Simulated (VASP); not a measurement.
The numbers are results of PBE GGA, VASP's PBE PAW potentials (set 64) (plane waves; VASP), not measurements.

A VASP calculation is set up with these files.

POSCAR:
```
CuI
1
    0.0000000000     2.9422680853     2.9422680853
    2.9422680853     0.0000000000     2.9422680853
    2.9422680853     2.9422680853     0.0000000000
Cu I
1 1
Direct
  0.0000000000   0.0000000000   0.0000000000
  0.2500000000   0.2500000000   0.2500000000
```

File KPOINTS:
```
kpoints
0
Gamma
 8 8 8
0 0 0
```

**INCAR**
```
# general
SYSTEM  = CuI
PREC    = Accurate
ENCUT   = 500
LREAL   = .FALSE.
LASPH   = .TRUE.

# electronic loop
EDIFF   = 1E-6
NELM    = 100
ALGO    = Normal
LMAXMIX = 4

# smearing
ISMEAR  = 0
SIGMA   = 0.05

# functional
GGA     = PE

# ions
IBRION  = 2
NSW     = 40
ISIF    = 3
EDIFFG  = -0.02
PSTRESS = 100

# output
LWAVE   = .FALSE.
LCHARG  = .FALSE.
```

POTCAR, in this order: Cu I (PBE.64 set). Program: vasp_std.

Energy and stress use the plane-wave basis of the starting cell. Unless said otherwise, spin-orbit coupling is left out, though it shifts the bands of the heavy elements here.

### Question
Predict the energy per atom (σ→0), volume per atom, band gap (on the k-mesh).

### Answer

energy per atom (σ→0): -2.668 eV/atom
band gap (on the k-mesh): 1.62 eV
volume per atom: 23.80 Å³/atom

### OSZICAR
```
...
DAV:   3    -0.536400029386E+01    0.14486E+00   -0.90636E-01   784   0.323E+01    0.126E+00
DAV:   4    -0.533668533698E+01    0.27315E-01   -0.10269E-01  1099   0.695E+00    0.326E-01
DAV:   5    -0.533623361179E+01    0.45173E-03   -0.27124E-03  1101   0.838E-01    0.235E-01
DAV:   6    -0.533561977786E+01    0.61383E-03   -0.42663E-04  1206   0.765E-01    0.800E-02
DAV:   7    -0.533559012805E+01    0.29650E-04   -0.27535E-04   922   0.256E-01    0.687E-03
DAV:   8    -0.533559213222E+01   -0.20042E-05   -0.51778E-06   894   0.259E-02    0.755E-03
DAV:   9    -0.533559278209E+01   -0.64987E-06   -0.74957E-07   537   0.294E-02
   3 F= -.23642908E+01 E0= -.23642908E+01  d E =-.561758E-01
```

The compound is CuI in the zinc blende structure. This run relaxes it under an external pressure of 10 GPa. Symmetry was kept, so distortions that lower it aren't found.
